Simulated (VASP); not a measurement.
Computed with PBE GGA, VASP's PBE PAW potentials (set 64) (plane waves; VASP).

The input files of a VASP run:

**KPOINTS**
```
Automatic mesh
0
Gamma
1 1 1
0 0 0
```

### INCAR
```
ALGO = Fast
EDIFF = 1E-5
EDIFFG = -0.03
ENCUT = 400
GGA = PE
IBRION = 2
ISIF = 2
ISMEAR = 0
ISPIN = 2
ISYM = 0
LASPH = T
LCHARG = F
LMAXMIX = 4
LORBIT = 10
LREAL = Auto
LWAVE = F
MAGMOM = 64*0.0156
NELECT = 255.0
NELM = 100
NELMIN = 4
NSW = 60
NUPDOWN = 1
PREC = Normal
SIGMA = 0.05
SYSTEM = Ga32P31S
```

File POSCAR:
```
Ga32P31S
1.0
 11.0671092084   0.0000000000   0.0000000000
  0.0000000000  11.0671092084   0.0000000000
  0.0000000000   0.0000000000  11.0671092084
Ga P S
32 31 1
Direct
  0.5000000000   0.0000000000   0.0000000000
  0.7500000000   0.2500000000   0.0000000000
  0.7500000000   0.0000000000   0.2500000000
  0.0000000000   0.0000000000   0.0000000000
  0.2500000000   0.2500000000   0.0000000000
  0.5000000000   0.5000000000   0.0000000000
  0.7500000000   0.7500000000   0.0000000000
  0.2500000000   0.0000000000   0.2500000000
  0.4954900000   0.2536190000   0.2486620000
  0.7495180000   0.5037470000   0.2513050000
  0.5000000000   0.0000000000   0.5000000000
  0.7502460000   0.2476600000   0.4956740000
  0.7500000000   0.0000000000   0.7500000000
  0.0000000000   0.5000000000   0.0000000000
  0.2500000000   0.7500000000   0.0000000000
  0.0000000000   0.2500000000   0.2500000000
  0.2500000000   0.5000000000   0.2500000000
  0.5000000000   0.7500000000   0.2500000000
  0.0000000000   0.0000000000   0.5000000000
  0.2500000000   0.2500000000   0.5000000000
  0.4961940000   0.5008030000   0.5020830000
  0.7500000000   0.7500000000   0.5000000000
  0.2500000000   0.0000000000   0.7500000000
  0.5000000000   0.2500000000   0.7500000000
  0.7500000000   0.5000000000   0.7500000000
  0.0000000000   0.7500000000   0.2500000000
  0.0000000000   0.5000000000   0.5000000000
  0.2500000000   0.7500000000   0.5000000000
  0.0000000000   0.2500000000   0.7500000000
  0.2500000000   0.5000000000   0.7500000000
  0.5000000000   0.7500000000   0.7500000000
  0.0000000000   0.7500000000   0.7500000000
  0.6250000000   0.1250000000   0.1250000000
  0.8750000000   0.3750000000   0.1250000000
  0.8750000000   0.1250000000   0.3750000000
  0.1250000000   0.1250000000   0.1250000000
  0.3750000000   0.3750000000   0.1250000000
  0.6250000000   0.6250000000   0.1250000000
  0.8750000000   0.8750000000   0.1250000000
  0.3750000000   0.1250000000   0.3750000000
  0.8750000000   0.6250000000   0.3750000000
  0.6250000000   0.1250000000   0.6250000000
  0.8750000000   0.3750000000   0.6250000000
  0.8750000000   0.1250000000   0.8750000000
  0.1250000000   0.6250000000   0.1250000000
  0.3750000000   0.8750000000   0.1250000000
  0.1250000000   0.3750000000   0.3750000000
  0.3750000000   0.6250000000   0.3750000000
  0.6250000000   0.8750000000   0.3750000000
  0.1250000000   0.1250000000   0.6250000000
  0.3750000000   0.3750000000   0.6250000000
  0.6250000000   0.6250000000   0.6250000000
  0.8750000000   0.8750000000   0.6250000000
  0.3750000000   0.1250000000   0.8750000000
  0.6250000000   0.3750000000   0.8750000000
  0.8750000000   0.6250000000   0.8750000000
  0.1250000000   0.8750000000   0.3750000000
  0.1250000000   0.6250000000   0.6250000000
  0.3750000000   0.8750000000   0.6250000000
  0.1250000000   0.3750000000   0.8750000000
  0.3750000000   0.6250000000   0.8750000000
  0.6250000000   0.8750000000   0.8750000000
  0.1250000000   0.8750000000   0.8750000000
  0.6289180000   0.3740870000   0.3747110000
```

POTCAR, in this order: Ga P S (PBE.64 set). Program: vasp_gam.

What VASP printed:

File OSZICAR:
```
       N       E                     dE             d eps       ncg     rms          rms(c)
DAV:   1     0.148803753984E+04    0.14880E+04   -0.95943E+04   640   0.114E+03
DAV:   2    -0.118215440115E+03   -0.16063E+04   -0.15267E+04   824   0.212E+02
DAV:   3    -0.295165929116E+03   -0.17695E+03   -0.17366E+03   776   0.714E+01
DAV:   4    -0.300655815025E+03   -0.54899E+01   -0.54507E+01   752   0.144E+01
DAV:   5    -0.300835825940E+03   -0.18001E+00   -0.17951E+00   784   0.265E+00    0.274E+01
RMM:   6    -0.293312258502E+03    0.75236E+01   -0.12833E+01   640   0.503E+00    0.164E+01
RMM:   7    -0.292430417873E+03    0.88184E+00   -0.17871E+01   640   0.575E+00    0.504E+00
RMM:   8    -0.292191109489E+03    0.23931E+00   -0.35063E+00   640   0.314E+00    0.160E+00
RMM:   9    -0.292127781618E+03    0.63328E-01   -0.28399E-01   650   0.107E+00    0.752E-01
RMM:  10    -0.292139331039E+03   -0.11549E-01   -0.10784E-01   647   0.502E-01    0.550E-01
RMM:  11    -0.292135291369E+03    0.40397E-02   -0.23282E-02   640   0.290E-01    0.102E-01
RMM:  12    -0.292135949717E+03   -0.65835E-03   -0.75004E-03   646   0.149E-01    0.102E-01
RMM:  13    -0.292135939846E+03    0.98705E-05   -0.71749E-04   668   0.624E-02    0.913E-02
RMM:  14    -0.292135944171E+03   -0.43244E-05   -0.21214E-04   680   0.257E-02    0.573E-02
RMM:  15    -0.292135943734E+03    0.43634E-06   -0.14877E-04   638   0.200E-02    0.105E-02
RMM:  16    -0.292135950380E+03   -0.66461E-05   -0.44515E-05   500   0.103E-02
   1 F= -.29213595E+03 E0= -.29211692E+03  d E =-.292136E+03  mag=     1.0000
       N       E                     dE             d eps       ncg     rms          rms(c)
DAV:   1    -0.292280719289E+03   -0.14478E+00   -0.33873E+00   704   0.324E+00    0.125E+00
RMM:   2    -0.292298370951E+03   -0.17652E-01   -0.31175E-01   640   0.108E+00    0.322E-01
RMM:   3    -0.292301858155E+03   -0.34872E-02   -0.57519E-02   660   0.478E-01    0.332E-01
RMM:   4    -0.292301471839E+03    0.38632E-03   -0.94407E-03   666   0.202E-01    0.173E-01
RMM:   5    -0.292301683124E+03   -0.21128E-03   -0.32876E-03   687   0.104E-01    0.890E-02
RMM:   6    -0.292301711849E+03   -0.28725E-04   -0.10783E-03   693   0.532E-02    0.566E-02
RMM:   7    -0.292301751692E+03   -0.39844E-04   -0.31640E-04   630   0.278E-02    0.260E-02
RMM:   8    -0.292301728585E+03    0.23108E-04   -0.10235E-04   506   0.161E-02    0.194E-02
RMM:   9    -0.292301729695E+03   -0.11101E-05   -0.21164E-05   413   0.812E-03
   2 F= -.29230173E+03 E0= -.29228254E+03  d E =-.165779E+00  mag=     1.0000
       N       E                     dE             d eps       ncg     rms          rms(c)
DAV:   1    -0.292311144545E+03   -0.94160E-02   -0.39747E-01   704   0.112E+00    0.425E-01
RMM:   2    -0.292313168887E+03   -0.20243E-02   -0.36236E-02   640   0.371E-01    0.107E-01
RMM:   3    -0.292313570965E+03   -0.40208E-03   -0.66928E-03   662   0.163E-01    0.105E-01
RMM:   4    -0.292313516991E+03    0.53974E-04   -0.10679E-03   664   0.684E-02    0.526E-02
RMM:   5    -0.292313541011E+03   -0.24020E-04   -0.35370E-04   668   0.347E-02    0.322E-02
RMM:   6    -0.292313544653E+03   -0.36425E-05   -0.10127E-04   537   0.168E-02    0.207E-02
RMM:   7    -0.292313549587E+03   -0.49334E-05   -0.36427E-05   427   0.938E-03
   3 F= -.29231355E+03 E0= -.29229433E+03  d E =-.177599E+00  mag=     1.0000
       N       E                     dE             d eps       ncg     rms          rms(c)
DAV:   1    -0.292328271227E+03   -0.14727E-01   -0.44747E-01   672   0.120E+00    0.418E-01
RMM:   2    -0.292330802631E+03   -0.25314E-02   -0.34885E-02   640   0.393E-01    0.107E-01
RMM:   3    -0.292331332149E+03   -0.52952E-03   -0.64716E-03   663   0.172E-01    0.103E-01
RMM:   4    -0.292331274463E+03    0.57686E-04   -0.85566E-04   654   0.709E-02    0.596E-02
RMM:   5    -0.292331287300E+03   -0.12837E-04   -0.36762E-04   641   0.373E-02    0.272E-02
RMM:   6    -0.292331280386E+03    0.69138E-05   -0.89554E-05   591   0.190E-02
   4 F= -.29233128E+03 E0= -.29231203E+03  d E =-.177308E-01  mag=     1.0000
       N       E                     dE             d eps       ncg     rms          rms(c)
DAV:   1    -0.292333374099E+03   -0.20868E-02   -0.31785E-01   672   0.101E+00    0.348E-01
RMM:   2    -0.292335275289E+03   -0.19012E-02   -0.25230E-02   640   0.334E-01    0.896E-02
RMM:   3    -0.292335641814E+03   -0.36652E-03   -0.45084E-03   659   0.145E-01    0.892E-02
RMM:   4    -0.292335599083E+03    0.42731E-04   -0.62640E-04   656   0.604E-02    0.515E-02
RMM:   5    -0.292335606630E+03   -0.75477E-05   -0.25128E-04   637   0.312E-02    0.236E-02
RMM:   6    -0.292335603526E+03    0.31045E-05   -0.61834E-05   538   0.158E-02
   5 F= -.29233560E+03 E0= -.29231634E+03  d E =-.220539E-01  mag=     1.0000
       N       E                     dE             d eps       ncg     rms          rms(c)
DAV:   1    -0.292335625385E+03   -0.18755E-04   -0.22263E-03   768   0.843E-02    0.332E-02
RMM:   2    -0.292335628862E+03   -0.34769E-05   -0.15812E-04   638   0.263E-02    0.871E-03
RMM:   3    -0.292335631521E+03   -0.26586E-05   -0.42280E-05   463   0.124E-02    0.488E-03
RMM:   4    -0.292335631514E+03    0.66284E-08   -0.44372E-06   347   0.500E-03
   6 F= -.29233563E+03 E0= -.29231637E+03  d E =-.220819E-01  mag=     1.0000
       N       E                     dE             d eps       ncg     rms          rms(c)
DAV:   1    -0.292338021885E+03   -0.23904E-02   -0.79066E-02   672   0.515E-01    0.166E-01
RMM:   2    -0.292338461501E+03   -0.43962E-03   -0.59627E-03   640   0.166E-01    0.453E-02
RMM:   3    -0.292338561505E+03   -0.10000E-03   -0.12273E-03   685   0.729E-02    0.412E-02
RMM:   4    -0.292338552988E+03    0.85165E-05   -0.13454E-04   638   0.288E-02    0.240E-02
RMM:   5    -0.292338554186E+03   -0.11973E-05   -0.69991E-05   597   0.165E-02
   7 F= -.29233855E+03 E0= -.29231928E+03  d E =-.292267E-02  mag=     1.0000
       N       E                     dE             d eps       ncg     rms          rms(c)
DAV:   1    -0.292338626443E+03   -0.73454E-04   -0.72682E-02   688   0.494E-01    0.163E-01
RMM:   2    -0.292339037108E+03   -0.41067E-03   -0.56954E-03   640   0.162E-01    0.453E-02
RMM:   3    -0.292339140992E+03   -0.10388E-03   -0.12304E-03   692   0.717E-02    0.422E-02
RMM:   4    -0.292339132377E+03    0.86146E-05   -0.12665E-04   631   0.281E-02    0.246E-02
RMM:   5    -0.292339135190E+03   -0.28123E-05   -0.76599E-05   606   0.169E-02
   8 F= -.29233914E+03 E0= -.29231986E+03  d E =-.350368E-02  mag=     1.0000
       N       E                     dE             d eps       ncg     rms          rms(c)
DAV:   1    -0.292339170889E+03   -0.38511E-04   -0.28591E-03   744   0.970E-02    0.303E-02
RMM:   2    -0.292339183180E+03   -0.12292E-04   -0.17042E-04   640   0.290E-02    0.836E-03
RMM:   3    -0.292339184855E+03   -0.16749E-05   -0.29708E-05   414   0.122E-02    0.579E-03
RMM:   4    -0.292339184744E+03    0.11074E-06   -0.41255E-06   352   0.470E-03
   9 F= -.29233918E+03 E0= -.29231990E+03  d E =-.355323E-02  mag=     1.0000
       N       E                     dE             d eps       ncg     rms          rms(c)
DAV:   1    -0.292340159869E+03   -0.97501E-03   -0.55790E-02   672   0.437E-01    0.142E-01
RMM:   2    -0.292340470673E+03   -0.31080E-03   -0.38865E-03   640   0.137E-01    0.361E-02
RMM:   3    -0.292340541898E+03   -0.71225E-04   -0.79306E-04   691   0.608E-02    0.357E-02
RMM:   4    -0.292340536208E+03    0.56901E-05   -0.85068E-05   618   0.235E-02
  10 F= -.29234054E+03 E0= -.29232126E+03  d E =-.135146E-02  mag=     1.0000
```

File OUTCAR:
```
------------------------ aborting loop because EDIFF is reached ----------------------------------------
  FORCE on cell =-STRESS in cart. coord.  units (eV):
  Direction    XX          YY          ZZ          XY          YZ          ZX
  --------------------------------------------------------------------------------------
  Total      -13.0638281    -13.0358258    -13.0292959      0.0838538      0.0679763     -0.0157310
  in kB      -15.4411077    -15.4080097    -15.4002915      0.0991131      0.0803462     -0.0185936
  external PRESSURE =     -15.4164697 kB  Pullay stress =       0.0000000 kB
  volume of cell :     1355.51
      direct lattice vectors                 reciprocal lattice vectors
    11.067109208  0.000000000  0.000000000     0.090357832  0.000000000  0.000000000
     0.000000000 11.067109208  0.000000000     0.000000000  0.090357832  0.000000000
     0.000000000  0.000000000 11.067109208     0.000000000  0.000000000  0.090357832
  FREE ENERGIE OF THE ION-ELECTRON SYSTEM (eV)
  ---------------------------------------------------
  free  energy   TOTEN  =      -292.3405362076 eV

  energy  without entropy=     -292.3019784829  energy(sigma->0) =     -292.32125735

 total charge

# of ion       s       p       d       tot
------------------------------------------
    1        1.046   1.212   0.153   2.412
    2        1.047   1.221   0.155   2.424
    3        1.047   1.219   0.155   2.421
    4        1.046   1.214   0.154   2.414
    5        1.046   1.211   0.153   2.411
    6        1.047   1.217   0.154   2.419
    7        1.046   1.212   0.153   2.411
    8        1.046   1.212   0.153   2.411
    9        1.053   1.142   0.153   2.348
   10        1.053   1.140   0.152   2.346
   11        1.047   1.219   0.155   2.421
   12        1.053   1.140   0.152   2.346
   13        1.046   1.212   0.153   2.411
   14        1.046   1.213   0.153   2.412
   15        1.046   1.215   0.154   2.415
   16        1.047   1.219   0.155   2.422
   17        1.047   1.218   0.155   2.420
   18        1.047   1.219   0.155   2.421
   19        1.046   1.211   0.153   2.410
   20        1.047   1.218   0.155   2.420
   21        1.054   1.142   0.153   2.349
   22        1.047   1.219   0.155   2.421
   23        1.046   1.215   0.154   2.415
   24        1.047   1.219   0.155   2.421
   25        1.047   1.220   0.155   2.423
   26        1.046   1.212   0.153   2.411
   27        1.047   1.219   0.155   2.421
   28        1.046   1.211   0.153   2.410
   29        1.046   1.213   0.153   2.412
   30        1.046   1.210   0.153   2.409
   31        1.046   1.211   0.153   2.409
   32        1.046   1.214   0.154   2.414
   33        1.014   1.513   0.000   2.526
   34        1.014   1.512   0.000   2.526
   35        1.014   1.511   0.000   2.525
   36        1.013   1.514   0.000   2.527
   37        1.014   1.511   0.000   2.525
   38        1.014   1.511   0.000   2.525
   39        1.013   1.514   0.000   2.527
   40        1.014   1.512   0.000   2.526
   41        1.014   1.511   0.000   2.525
   42        1.014   1.512   0.000   2.526
   43        1.014   1.513   0.000   2.526
   44        1.013   1.514   0.000   2.527
   45        1.013   1.513   0.000   2.526
   46        1.013   1.513   0.000   2.526
   47        1.013   1.515   0.000   2.528
   48        1.014   1.512   0.000   2.526
   49        1.013   1.515   0.000   2.528
   50        1.013   1.513   0.000   2.526
   51        1.014   1.512   0.000   2.526
   52        1.014   1.512   0.000   2.526
   53        1.013   1.513   0.000   2.526
   54        1.013   1.514   0.000   2.527
   55        1.013   1.516   0.000   2.529
   56        1.013   1.514   0.000   2.527
   57        1.013   1.510   0.000   2.523
   58        1.013   1.513   0.000   2.526
   59        1.013   1.513   0.000   2.526
   60        1.013   1.510   0.000   2.523
   61        1.013   1.513   0.000   2.526
   62        1.013   1.510   0.000   2.524
   63        1.013   1.513   0.000   2.526
   64        1.325   2.379   0.000   3.704
--------------------------------------------------
tot         66.256  87.862   4.920 159.037

 magnetization (x)

# of ion       s       p       d       tot
------------------------------------------
    1       -0.001   0.002   0.003   0.004
    2       -0.001   0.003   0.003   0.005
    3       -0.001   0.003   0.003   0.005
    4       -0.001   0.003   0.003   0.005
    5       -0.001   0.002   0.003   0.004
    6       -0.001   0.003   0.003   0.005
    7       -0.001   0.002   0.003   0.004
    8       -0.001   0.002   0.003   0.004
    9       -0.001   0.002   0.002   0.003
   10       -0.001   0.002   0.002   0.003
   11       -0.001   0.003   0.003   0.005
   12       -0.001   0.001   0.002   0.003
   13       -0.001   0.002   0.003   0.004
   14       -0.001   0.002   0.003   0.004
   15       -0.001   0.003   0.003   0.005
   16       -0.001   0.003   0.003   0.005
   17       -0.001   0.003   0.003   0.005
...
```
(Selected blocks of OUTCAR.)

CONTCAR:
```
Ga32P31S
   1.00000000000000
    11.0671092083999998    0.0000000000000000    0.0000000000000000
     0.0000000000000000   11.0671092083999998    0.0000000000000000
     0.0000000000000000    0.0000000000000000   11.0671092083999998
  Ga              P               S
    32    31     1
Direct
     0.4995078717221492    0.9998491986837030    0.9998534950996811
     0.7498818845247859    0.2501055550689056    0.9992877954897483
     0.7495844401536057    0.9991089712668876    0.2496000197937606
     0.0000559950230077    0.9998983090246011    0.9997781298011545
     0.2495293862216463    0.2493193986378356    0.9994331679322382
     0.5001327093491833    0.5001889461615325    0.9985650098708397
     0.7506596811789144    0.7502957762760708    0.9993885924146825
     0.2498018100056869    0.0000197828206225    0.2494028213962484
     0.4949327754895143    0.2459825722332764    0.2452428771222462
     0.7547025408635651    0.5053042321029787    0.2454844101521640
     0.4999090675592425    0.9990269836667706    0.4998871682218121
     0.7546778478981879    0.2450016587448820    0.5041248984439728
     0.7506656548085691    0.9999891076279118    0.7503414899234903
     0.0000744545721918    0.5005066922246649    0.9997100559394720
     0.2498218661662751    0.7502108991552905    0.9998681335504851
     0.0010109775952550    0.2503326566393723    0.2496361860966475
     0.2486946338437443    0.5002515741523526    0.2500760733754320
     0.4999163574375206    0.7511504754374896    0.2501264170384535
     0.0004001143631892    0.9994228361988144    0.5006256201837755
     0.2488138650378510    0.2498689942036428    0.5000268043648426
     0.4950240844381854    0.5047739299222052    0.5049536610725337
     0.7498530434793947    0.7511635090559925    0.5000985249501037
     0.2498864056927982    0.9997843738209128    0.7502427969029251
     0.5001850635506414    0.2499550923463553    0.7510669693496599
     0.7500377410615677    0.4997641053042894    0.7509391796890567
     0.0001700708211743    0.7507200911122780    0.2493885657211148
     0.0010384612737749    0.4997719521954838    0.5002136883312969
     0.2496871879108197    0.7502033635011905    0.5005451121770259
     0.9998968210766842    0.2494697510258969    0.7501405842814226
     0.2495903526375471    0.5003393926350583    0.7504357628651935
     0.4996992941412375    0.7505298578601632    0.7502972646566216
     0.0001486475267636    0.7500857931815125    0.7502739224179091
     0.6256354263256448    0.1252611770465497    0.1249258373660841
     0.8749611401104758    0.3741763546359695    0.1248506470659554
     0.8753617824492685    0.1245470183382877    0.3734414891777181
     0.1249223667439441    0.1250929598168255    0.1248761679765281
     0.3743439386397051    0.3764268110690410    0.1245322013514723
     0.6239025084069622    0.6254886949976618    0.1247690797027434
     0.8747753237666923    0.8751429443549752    0.1248275289037394
     0.3748833073375102    0.1251616272141458    0.3759462413520941
     0.8753124945589927    0.6255195625235015    0.3762940585460535
     0.6239973954733365    0.1248897399682503    0.6249902953348446
     0.8748170394652458    0.3757933352634551    0.6248758936229951
     0.8748716188306991    0.1252386221414651    0.8752273289219917
     0.1247278800840403    0.6252611638091351    0.1248622611948337
     0.3748719447184970    0.8750840148182895    0.1249859839588760
     0.1248708736222742    0.3749734115999129    0.3750193086663543
     0.3748358251328473    0.6250960603060607    0.3738991502131378
     0.6249255308218515    0.8751173433629161    0.3749793140452877
     0.1248823408702283    0.1248924710309825    0.6251858280637981
     0.3748122202523486    0.3737362137532370    0.6251834230071357
     0.6260390946401959    0.6250420155468015    0.6251415723604942
     0.8749889383626984    0.8750064208384923    0.6252019345530977
     0.3750464612630772    0.1248820715882513    0.8748870234256717
     0.6251737030409128    0.3749570320263072    0.8750129879312677
     0.8749577182452487    0.6247778966349251    0.8747769976406357
     0.1251856723613345    0.8750642606392846    0.3749041743437097
     0.1249105473161029    0.6249867926163712    0.6251262449308124
     0.3748891809723470    0.8750825358764435    0.6249694287801383
     0.1246285036056491    0.3749022117651203    0.8748823022756343
     0.3749150945598948    0.6252809357680070    0.8748940868717970
     0.6250665281409487    0.8752533574699397    0.8750123799646882
     0.1249981063575562    0.8749776900764588    0.8750076754804503
     0.6248643860987926    0.3754074208139943    0.3748909543439520
```

The cell is charged, with a uniform compensating background, and the energy and pressure are not corrected for this. The supercell is sampled at Γ alone, which is coarse: total energies, pressure and levels can be off, energies of defects by several tenths of an eV.

The cell is a supercell with a defect, built from GaP (zinc blende): S_P, charge +2. Sulfur on a phosphorus site is a single donor, so the second electron comes out of the host's valence band. The hole spreads over the phosphorus atoms of the whole cell: this is S_P in charge +1 with a delocalised hole, not a +2 state bound at the defect.
